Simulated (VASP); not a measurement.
# SnGeTe3 (P3m1) in VASP: single point with r2SCAN

Aim: the single point of SnGeTe3 with r2SCAN.

Everything below comes from runs of VASP 6.6.1. Logs are shortened: lines on timing, memory, paths and dates and some standing lists are left out, and cuts for length are marked.

## 1. Starting point

The structure is trigonal, space group P3m1 (No. 156). Conventional cell: a = 4.168 Å, b = 4.168 Å, c = 10.307 Å, α = 90.00°, β = 90.00°, γ = 120.00°. Sn (site symmetry 3m) is surrounded by 6 Te at 2.97 to 3.06 Å. Around Ge (site symmetry 3m) lie 6 Te at 2.83 to 3.16 Å. Te (site symmetry 3m) has 3 Sn at 2.97 Å as nearest neighbours. Around Te (site symmetry 3m) lie 3 Sn at 3.06 Å and 3 Ge at 3.16 Å. Around Te (site symmetry 3m) lie 3 Ge at 2.83 Å.

The cell was built by a generator and needn't be a form met in nature.

## 2. Single point, r2SCAN

INCAR reads:

```
SYSTEM = SnGeTe3
PREC = Accurate ; ENCUT = 520
EDIFF = 1E-6 ; ISMEAR = 0
SIGMA = 0.1 ; LREAL = .FALSE.
LASPH = .TRUE. ; NELM = 150
ALGO = Normal ; ISIF = 2
LWAVE = .FALSE. ; LCHARG = .FALSE.
METAGGA = R2SCAN ; LMIXTAU = .TRUE.
KPAR = 2
```

KPOINTS reads:

```
Automatic mesh
0
G
  8 8 4
  0 0 0
```

POSCAR reads:

```
SnGeTe3
1.0
    4.1684710000      0.0000000000      0.0000000000
   -2.0842350000      3.6100020000      0.0000000000
    0.0000000000      0.0000000000     10.3074800000
Sn Ge Te
1 1 3
Direct
    0.0000000000      0.0000000000      0.3670630000
    0.3333330000      0.6666670000      0.9843200000
    0.3333330000      0.6666670000      0.5366020000
    0.6666670000      0.3333330000      0.1829530000
    0.0000000000      0.0000000000      0.8390820000
```

Potentials or basis: VASP PAW PBE potentials, release 64 (Sn_d, Ge_d, Te).

Launch:

```sh
$ cat potpaw_PBE.64/Sn_d/POTCAR potpaw_PBE.64/Ge_d/POTCAR potpaw_PBE.64/Te/POTCAR > POTCAR
$ mpirun -np 2 vasp_std > vasp.out
```

OUTCAR:

```text
SYSTEM = SnGeTe3
   PREC = Accurate
   ENCUT = 520
   EDIFF = 1E-6
   ISMEAR = 0
   LREAL = .FALSE.
   LASPH = .TRUE.
   NELM = 150
   ISIF = 2
   METAGGA = R2SCAN

 ion  position               nearest neighbor table
   1  0.000  0.000  0.367-   3 2.97   3 2.97   3 2.97   4 3.06   4 3.06   4 3.06
   2  0.333  0.667  0.984-   5 2.83   5 2.83   5 2.83   4 3.16   4 3.16   4 3.16
   3  0.333  0.667  0.537-   1 2.97   1 2.97   1 2.97
   4  0.667  0.333  0.183-   1 3.06   1 3.06   1 3.06   2 3.16   2 3.16   2 3.16
   5  0.000  0.000  0.839-   2 2.83   2 2.83   2 2.83

  LATTYP: Found a hexagonal cell.
 ALAT       =     4.1684710000
 C/A-ratio  =     2.4727244114

  Lattice vectors:

 A1 = (   4.1684710000,   0.0000000000,   0.0000000000)
 A2 = (  -2.0842350000,   3.6100020000,   0.0000000000)
 A3 = (   0.0000000000,   0.0000000000,  10.3074800000)

Analysis of symmetry for initial positions (statically):
=====================================================================
 Subroutine PRICEL returns:
 Original cell was already a primitive cell.

 Routine SETGRP: Setting up the symmetry group for a
 hexagonal supercell.

 Subroutine GETGRP returns: Found  6 space group operations
 (whereof  6 operations were pure point group operations)
 out of a pool of 24 trial point group operations.

The static configuration has the point symmetry C_3v.

Analysis of symmetry for dynamics (positions and initial velocities):
=====================================================================
 Subroutine PRICEL returns:
 Original cell was already a primitive cell.

 Routine SETGRP: Setting up the symmetry group for a
 hexagonal supercell.

 Subroutine GETGRP returns: Found  6 space group operations
 (whereof  6 operations were pure point group operations)
 out of a pool of 24 trial point group operations.

The dynamic configuration has the point symmetry C_3v.

 Subroutine INISYM returns: Found  6 space group operations
 (whereof  6 operations are pure point group operations),
 and found     1 'primitive' translations

----------------------------------------------------------------------------------------

                                     Primitive cell

  volume of cell :     155.1089

  direct lattice vectors                    reciprocal lattice vectors
     4.168471000  0.000000000  0.000000000     0.239896115  0.138504045  0.000000000
    -2.084235000  3.610002000  0.000000000     0.000000000  0.277008157  0.000000000
     0.000000000  0.000000000 10.307480000     0.000000000  0.000000000  0.097016924
[... 94 lines left out ...]
   IBRION =     -1    ionic relax: 0-MD 1-quasi-New 2-CG
   NFREE  =      0    steps in history (QN), initial steepest desc. (CG)
   ISIF   =      2    stress and relaxation
   ISYM   =      2    0-nonsym 1-usesym 2-fastsym
   POTIM  = 0.5000    time-step for ionic-motion
   TEBEG  =    0.0;   TEEND  =   0.0 temperature during run
   PSTRESS=    0.0 pullay stress
   NELECT =      46.0000    total number of electrons
   NUPDOWN=      -1.0000    fix difference up-down
   EMIN   =  10.00;   EMAX   =-10.00  energy-range for DOS
   EFERMI =   0.00;   METHOD = LEGACY
   ISMEAR =     0;   SIGMA  =   0.10  broadening in eV -4-tet -1-fermi 0-gaus
   EFERMI_NEDOS =   21; number of points for ismear=-14 and -15
   IALGO  =     38    algorithm
   IMIX   =      4    mixing-type and parameters
     AMIX     =   0.40;   BMIX     =  1.00
     AMIX_MAG =   1.60;   BMIX_MAG =  1.00
  volume/ion in A,a.u.               =      31.02       209.35
  Fermi-wavevector in a.u.,A,eV,Ry     =   1.091730  2.063070 16.216432  1.191874
  Thomas-Fermi vector in A             =   2.227981
   LORBIT       =      0    0 simple, 1 ext, 2 COOP (PROOUT), +10 PAW based schemes
   METAGGA = R2SCAN    functional components
   LHFCALC =     F    Hartree Fock is set to
   AEXX    =    0.0000 exact exchange contribution
   IVDW    =     0    specifies the selected vdW correction
   LEPSILON=     F    determine dielectric tensor
   LRPA    =     F    only Hartree local field effects (RPA)
 non-spin polarized calculation
 Gauss-broadening in eV      SIGMA  =   0.10
  energy-cutoff  :      520.00
  volume of cell :      155.11
 maximum number of plane-waves:      4233
 NGX is ok and might be reduce to    32
   NGX = 15   NGY = 15   NGZ = 39

 number of electron      46.0000007 magnetization

 Free energy of the ion-electron system (eV)
  ---------------------------------------------------
  ext. energy  EPLUGINS =         0.00000000
  ---------------------------------------------------
  free energy    TOTEN  =      -115.42068490 eV

  energy without entropy =     -115.40804070  energy(sigma->0) =     -115.41436280

 E-fermi :   5.5673     XC(G=0):  -9.8705

 val. band max:        5.5666557528   @ k =   0.2500   0.2500   0.0000
 cond. band min:       5.5747720528   @ k =   0.1250   0.1250   0.2500
 fundamental gap:      0.0081163000
 Fermi energy:         5.5673156277

 k-point     1 :       0.0000    0.0000    0.0000
  band No.  band energies     occupation
      1     -19.8942      2.00000
      2     -19.8942      2.00000
      3     -19.8849      2.00000
      4     -19.8811      2.00000
      5     -19.8810      2.00000
      6     -16.8400      2.00000
[... 709 lines left out ...]
     26       8.4580      0.00000
     27       8.9618      0.00000

 [... further k-points ...]

------------------------ aborting loop because EDIFF is reached ----------------------------------------

  FORCE on cell =-STRESS in cart. coord.  units (eV):
  Direction    XX          YY          ZZ          XY          YZ          ZX
  --------------------------------------------------------------------------------------
  -------------------------------------------------------------------------------------
  Total       -0.9622147     -0.9622149     -1.0974893     -0.0000001     -0.0000000     -0.0000000
  in kB       -9.9390725     -9.9390737    -11.3363736     -0.0000014     -0.0000000     -0.0000000
  external PRESSURE =     -10.4048399 kB  Pullay stress =       0.0000000 kB

 VOLUME and BASIS-vectors are now :
 -----------------------------------------------------------------------------
  energy-cutoff  :      520.00
  volume of cell :      155.11
      direct lattice vectors                 reciprocal lattice vectors
     4.168471000  0.000000000  0.000000000     0.239896115  0.138504045  0.000000000
    -2.084235000  3.610002000  0.000000000     0.000000000  0.277008157  0.000000000
     0.000000000  0.000000000 10.307480000     0.000000000  0.000000000  0.097016924

 POSITION                                       TOTAL-FORCE (eV/Angst)
 -----------------------------------------------------------------------------------
      0.00000      0.00000      3.78349        -0.000000      0.000000     -0.002763
     -0.00000      2.40667     10.14586        -0.000000     -0.000000     -0.142118
     -0.00000      2.40667      5.53101         0.000000      0.000000     -0.270291
      2.08424      1.20333      1.88578         0.000000      0.000000      0.192077
      0.00000      0.00000      8.64882        -0.000000      0.000000      0.223094
 -----------------------------------------------------------------------------------
    total drift:                                0.001364     -0.000787      0.000473

  FREE ENERGIE OF THE ION-ELECTRON SYSTEM (eV)
  ---------------------------------------------------
  free  energy   TOTEN  =      -115.4206849046 eV

  energy  without entropy=     -115.4080406998  energy(sigma->0) =     -115.41436280
```

stdout:

```text
POSCAR found type information on POSCAR SnGeTe
 POSCAR found :  3 types and       5 ions
 scaLAPACK will be used
 -----------------------------------------------------------------------------
|                                                                             |
|                                                                             |
|     You enforced a specific xc type in the INCAR file but a different       |
|     I HOPE YOU KNOW WHAT YOU ARE DOING!                                     |
|                                                                             |
 -----------------------------------------------------------------------------

 LDA part: xc-table for (None), standard interpolation
 POSCAR, INCAR and KPOINTS ok, starting setup
 FFT: planning ... GRIDC
 FFT: planning ... GRID_SOFT
 FFT: planning ... GRID
 WAVECAR not read
 entering main loop
```

Run time: 5.2 min. Hardware: 2 MPI ranks of Intel Xeon Platinum 8488C (Sapphire Rapids), shared host; peak memory 0.4 GiB.

Results:

| Property | Result |
| --- | --- |
| Free energy | -115.4207 eV |
| Pressure | -1.0 GPa |
| Largest force | 0.270 eV/Å |
| Band gap on the k mesh | none (metal or under the smearing width) |

Forces in eV/Å, atoms in the order of the input:
```
Sn   0.000  0.000 -0.003
Ge   0.000  0.000 -0.142
Te   0.000  0.000 -0.270
Te   0.000  0.000  0.192
Te   0.000  0.000  0.223
```

Caveat: the PAW data sets were made with another functional, which shifts forces and pressure a little.
